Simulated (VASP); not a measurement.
# ThCrC2 (Amm2) in VASP: a series of runs, part 2 of 2

VASP 6.6.1. Earlier steps stand in the parts before.

## Step 3: Single point, PBEsol, collinear spin, ferromagnetic start

This run uses another cell than the first one, of 13.62 Å³/atom.

Input file INCAR:

```
SYSTEM = ThCrC2
PREC = Accurate
ENCUT = 600
EDIFF = 1E-6
ISMEAR = 0
SIGMA = 0.05
LREAL = .False.
LASPH = .True.
NELM = 200
ALGO = Normal
ISIF = 2
LWAVE = .False.
LCHARG = .False.
ISPIN = 2
MAGMOM = 0 1.63 0 0
LORBIT = 11
LMAXMIX = 6
GGA = PS
NBANDS = 29
GGA_COMPAT = .False.
```

Input file KPOINTS:

```
regular mesh
0
Gamma
  8 8 8
  0 0 0
```

Input file POSCAR:

```
ThCrC2
1.0
    3.8079372571      0.0000000000      0.0000000000
    0.0000000000      2.3436843359      3.0513694754
    0.0000000000     -2.3436843359      3.0513694754
Th Cr C
1 1 2
Direct
    0.0000000000     -0.0134086180     -0.0134086180
    0.5000000000      0.3992914610      0.3992914610
    0.5000000000      0.5521997162      0.8647174406
    0.5000000000      0.8647174406      0.5521997162
```

Potentials or basis: VASP PAW PBE potentials, release 64 (Th, Cr_sv, C).

Command:

```sh
$ cat potpaw_PBE.64/Th/POTCAR potpaw_PBE.64/Cr_sv/POTCAR potpaw_PBE.64/C/POTCAR > POTCAR
$ mpirun -np 1 vasp_std > vasp.out
```

OUTCAR:

```text
SYSTEM = ThCrC2
   PREC = Accurate
   ENCUT = 600
   EDIFF = 1E-6
   ISMEAR = 0
   LREAL = .False.
   LASPH = .True.
   NELM = 200
   ISIF = 2
   ISPIN = 2
   LORBIT = 11
   GGA = PS

 ion  position               nearest neighbor table
   1  0.000  0.987  0.987-   3 2.65   4 2.65   3 2.65   4 2.65   3 2.84   4 2.84   3 2.84   4 2.84
                             2 3.07   2 3.07   2 3.07   2 3.07   2 3.16   2 3.16
   2  0.500  0.399  0.399-   3 1.99   4 1.99   3 2.02   4 2.02   1 3.07   1 3.07   1 3.07   1 3.07
                             1 3.16   1 3.16
[... 1774 lines left out ...]
     0.000000000 -2.343684336  3.051369475     0.000000000 -0.213339310  0.163860851

 POSITION                                       TOTAL-FORCE (eV/Angst)
 -----------------------------------------------------------------------------------
      0.00000      0.00000      6.02091         0.000000      0.000000      0.024928
      1.90397      0.00000      2.43677         0.000000      0.000000     -0.008008
      1.90397     -0.73244      4.32354         0.000000     -0.086844     -0.008460
      1.90397      0.73244      4.32354         0.000000      0.086844     -0.008460
 -----------------------------------------------------------------------------------
    total drift:                                0.000000      0.000000     -0.000811

  FREE ENERGIE OF THE ION-ELECTRON SYSTEM (eV)
  ---------------------------------------------------
  free  energy   TOTEN  =       -38.4253159473 eV

  energy  without entropy=      -38.4237990122  energy(sigma->0) =      -38.42455748

 total charge

# of ion       s       p       d       f       tot
--------------------------------------------------
    1        2.119   5.858   1.072   0.458   9.508
    2        2.167   6.025   3.646   0.000  11.837
    3        0.862   1.567   0.000   0.000   2.428
    4        0.862   1.567   0.000   0.000   2.428
--------------------------------------------------
tot          6.010  15.016   4.718   0.458  26.202

 magnetization (x)

# of ion       s       p       d       f       tot
--------------------------------------------------
    1       -0.004   0.003   0.003   0.044   0.046
    2        0.018   0.016   1.628   0.000   1.662
    3       -0.006  -0.029   0.000   0.000  -0.035
    4       -0.006  -0.029   0.000   0.000  -0.035
--------------------------------------------------
tot          0.002  -0.039   1.631   0.044   1.638
```

OSZICAR:

```text
N       E                     dE             d eps       ncg     rms          rms(c)
DAV:   1     0.464809196435E+03    0.46481E+03   -0.17311E+04 13952   0.290E+03
DAV:   2     0.759135585388E+01   -0.45722E+03   -0.42206E+03 15054   0.561E+02
[... 14 lines left out ...]
DAV:  17    -0.384250659639E+02    0.12656E-03   -0.81409E-04 21936   0.341E-01    0.183E-01
DAV:  18    -0.384252974369E+02   -0.23147E-03   -0.49566E-04 22030   0.296E-01    0.615E-02
DAV:  19    -0.384253010734E+02   -0.36366E-05   -0.78919E-05 21743   0.108E-01    0.430E-02
DAV:  20    -0.384253034956E+02   -0.24222E-05   -0.73805E-05 22018   0.113E-01    0.331E-02
DAV:  21    -0.384253157647E+02   -0.12269E-04   -0.13398E-05 20098   0.509E-02    0.737E-03
DAV:  22    -0.384253159473E+02   -0.18256E-06   -0.12440E-06  9874   0.126E-02
   1 F= -.38425316E+02 E0= -.38424557E+02  d E =-.151694E-02  mag=     1.9209
```

Wall time 6.7 min (1 thread of Intel Xeon 6975P-C (Granite Rapids), shared host); peak memory 0.47 GiB.

Results:

| Quantity | Value |
| --- | --- |
| Free energy | -38.4253 eV |
| Pressure | -0.4 GPa |
| Largest force | 0.087 eV/Å |
| Net moment | 1.92 μB per cell |
| Site moments | Th +0.05; Cr +1.66; C -0.04 μB |
| Valence electrons inside the program's atomic spheres | Th 9.51; Cr 11.84; C 2.43 |

Forces in eV/Å, atoms in the order of the input:
```
Th   0.000  0.000  0.025
Cr   0.000  0.000 -0.008
C    0.000 -0.087 -0.008
C    0.000  0.087 -0.008
```

Levels at points of the mesh, in eV from the Fermi level:
Spin up:
```tsv
k point	band 14	band 15	band 16	band 17	band 18	band 19	band 20	band 21	band 22	band 23
(0.00, 0.00, 0.00)	-3.33	-1.88	-1.40	-1.18	0.14	0.33	0.88	1.53	2.40	2.76
(0.50, 0.00, 0.00)	-2.97	-2.82	-1.75	-0.54	-0.08	0.36	0.83	2.11	2.28	2.75
(0.00, 0.50, 0.00)	-3.17	-1.95	-1.87	-1.09	-0.39	0.95	0.97	2.07	2.67	3.05
(0.50, 0.50, 0.00)	-2.99	-1.72	-1.27	-0.50	-0.29	0.32	1.47	2.12	2.56	2.77
(0.00, 0.50, 0.50)	-3.26	-2.92	-2.59	-0.63	0.33	1.98	2.08	2.15	2.45	2.93
(0.50, 0.50, 0.50)	-2.69	-1.72	-1.18	-0.63	-0.42	0.56	1.55	2.07	2.54	2.58
```
Spin down:
| k point | band 12 | band 13 | band 14 | band 15 | band 16 | band 17 | band 18 | band 19 | band 20 | band 21 |
| --- | --- | --- | --- | --- | --- | --- | --- | --- | --- | --- |
| (0.00, 0.00, 0.00) | -4.50 | -3.45 | -2.78 | -1.17 | -1.01 | 0.33 | 0.61 | 1.05 | 1.62 | 1.91 |
| (0.50, 0.00, 0.00) | -5.41 | -4.20 | -2.82 | -2.65 | -0.47 | 0.71 | 0.88 | 1.08 | 1.33 | 2.66 |
| (0.00, 0.50, 0.00) | -4.70 | -4.36 | -2.70 | -1.26 | -0.98 | 0.16 | 0.74 | 1.24 | 1.72 | 2.13 |
| (0.50, 0.50, 0.00) | -4.79 | -4.42 | -2.30 | -1.22 | -0.47 | 0.66 | 1.00 | 1.25 | 1.83 | 2.28 |
| (0.00, 0.50, 0.50) | -5.41 | -5.01 | -2.67 | -2.19 | -1.84 | 0.76 | 1.71 | 2.16 | 2.30 | 2.41 |
| (0.50, 0.50, 0.50) | -4.52 | -3.46 | -1.90 | -0.90 | -0.72 | 0.87 | 1.08 | 1.60 | 1.89 | 2.21 |

Caveat: the PAW data sets were made with another functional, which shifts forces and pressure a little; spin-orbit coupling is left out, which moves the levels of the heavy elements.

## Step 4: Single point, PBEsol, collinear spin, ferromagnetic start (14.05 Å³/atom)

This run uses another cell than the first one, of 14.05 Å³/atom.

Input file INCAR:

```
SYSTEM = ThCrC2
ALGO = Normal
EDIFF = 1E-6
ENCUT = 600
GGA = PS
GGA_COMPAT = .False.
ISIF = 2
ISMEAR = 0
ISPIN = 2
LASPH = .True.
LCHARG = .False.
LMAXMIX = 6
LORBIT = 11
LREAL = .False.
LWAVE = .False.
MAGMOM = 0 1.85 0 0
NBANDS = 29
NELM = 200
PREC = Accurate
SIGMA = 0.05
```

Input file KPOINTS:

```
k-points
0
Gamma
  4 6 6
  0 0 0
```

Input file POSCAR:

```
ThCrC2
1.0
    3.8791063407      0.0000000000      0.0000000000
    0.0000000000      2.3617621397      3.0668696560
    0.0000000000     -2.3617621397      3.0668696560
Th Cr C
1 1 2
Direct
    0.0000000000     -0.0146543260     -0.0146543260
    0.5000000000      0.3986710736      0.3986710736
    0.5000000000      0.5542016071      0.8645816452
    0.5000000000      0.8645816452      0.5542016071
```

Command:

```sh
$ cat potpaw_PBE.64/Th/POTCAR potpaw_PBE.64/Cr_sv/POTCAR potpaw_PBE.64/C/POTCAR > POTCAR
$ mpirun -np 1 vasp_std > vasp.out
```

Wall time 6.3 min (1 thread of Intel Xeon Platinum 8259CL at 2.50GHz (Skylake/Cascade Lake), shared host); peak memory 0.31 GiB.

It converged, with:

```yaml
Free_energy: -38.3975 eV
Pressure: -5.5 GPa
Largest_force: 0.077 eV/Å
Net_moment: 1.93 μB per cell
Site_moments: Th +0.03; Cr +1.71; C -0.04 μB
Valence_electrons_inside_the_program's_atomic_spheres: Th 9.44; Cr 11.81; C 2.41
```

Forces in eV/Å, atoms in the order of the input:
```
Th   0.000  0.000  0.010
Cr   0.000  0.000 -0.032
C    0.000 -0.077  0.011
C    0.000  0.077  0.011
```

Stress tensor (GPa, compression positive):
```
-5.63  0.00  0.00
 0.00 -5.34  0.00
 0.00  0.00 -5.62
```

Levels at points of the mesh, in eV from the Fermi level:
Spin up:
| k point | band 14 | band 15 | band 16 | band 17 | band 18 | band 19 | band 20 | band 21 | band 22 | band 23 |
| --- | --- | --- | --- | --- | --- | --- | --- | --- | --- | --- |
| (0.00, 0.00, 0.00) | -3.20 | -1.83 | -1.35 | -1.15 | 0.22 | 0.40 | 0.91 | 1.47 | 2.32 | 2.63 |
| (0.50, 0.00, 0.00) | -2.83 | -2.68 | -1.67 | -0.55 | -0.08 | 0.43 | 0.78 | 2.07 | 2.20 | 2.57 |
| (0.00, 0.50, 0.00) | -3.07 | -1.91 | -1.81 | -1.06 | -0.33 | 0.92 | 0.94 | 2.02 | 2.58 | 2.93 |
| (0.50, 0.50, 0.00) | -2.95 | -1.65 | -1.30 | -0.54 | -0.24 | 0.30 | 1.46 | 2.06 | 2.43 | 2.70 |
| (0.00, 0.50, 0.50) | -3.17 | -2.81 | -2.44 | -0.63 | 0.29 | 1.88 | 2.03 | 2.09 | 2.41 | 2.82 |
| (0.50, 0.50, 0.50) | -2.53 | -1.73 | -1.17 | -0.64 | -0.45 | 0.46 | 1.54 | 2.07 | 2.43 | 2.52 |
Spin down:
```
           k point  band 14  band 15  band 16  band 17  band 18  band 19
(0.00, 0.00, 0.00)    -2.66    -1.13    -0.94     0.42     0.67     1.17
(0.50, 0.00, 0.00)    -2.68    -2.52    -0.34     0.71     0.81     1.11
(0.00, 0.50, 0.00)    -2.60    -1.21    -0.92     0.24     0.81     1.22
(0.50, 0.50, 0.00)    -2.26    -1.24    -0.38     0.74     0.99     1.24
(0.00, 0.50, 0.50)    -2.58    -2.10    -1.66     0.78     1.72     2.09
(0.50, 0.50, 0.50)    -1.72    -0.89    -0.76     0.87     1.08     1.58
```

Caveat: the k points lie up to 0.40 Å⁻¹ apart; the PAW data sets were made with another functional, which shifts forces and pressure a little; spin-orbit coupling is left out, which moves the levels of the heavy elements.

## Step 5: The runs side by side

| cell | k mesh | gap on the mesh (eV) | pressure (GPa) | moment (μB) | largest force (eV/Å) |
| --- | --- | --- | --- | --- | --- |
| a = 4.196, b = 4.148, c = 4.148 Å, angles 72.9, 90.0, 90.0°, 4 atoms, atomic positions A | 4 × 6 × 6 | none | -27.2 | 2.26 | 1.58 |
| a = 3.808, b = 3.848, c = 3.848 Å, angles 75.1, 90.0, 90.0°, 4 atoms, atomic positions B | 8 × 8 × 8 | none | -0.4 | 1.92 | 0.09 |
| a = 3.879, b = 3.871, c = 3.871 Å, angles 75.2, 90.0, 90.0°, 4 atoms, atomic positions B | 4 × 6 × 6 | none | -5.5 | 1.93 | 0.08 |

Alike in all rows: task single point; level PBEsol; potentials or basis VASP PAW PBE potentials, release 64 (Th, Cr_sv, C); spin collinear, ferromagnetic start; cutoff (eV) 600; smearing gaussian 0.05 eV.

Caveats: some runs use coarse meshes; the PAW data sets were made with another functional, which shifts forces and pressure a little; spin-orbit coupling is left out, which moves the levels of the heavy elements.

Absolute energies hang on the potentials; compare differences alone.
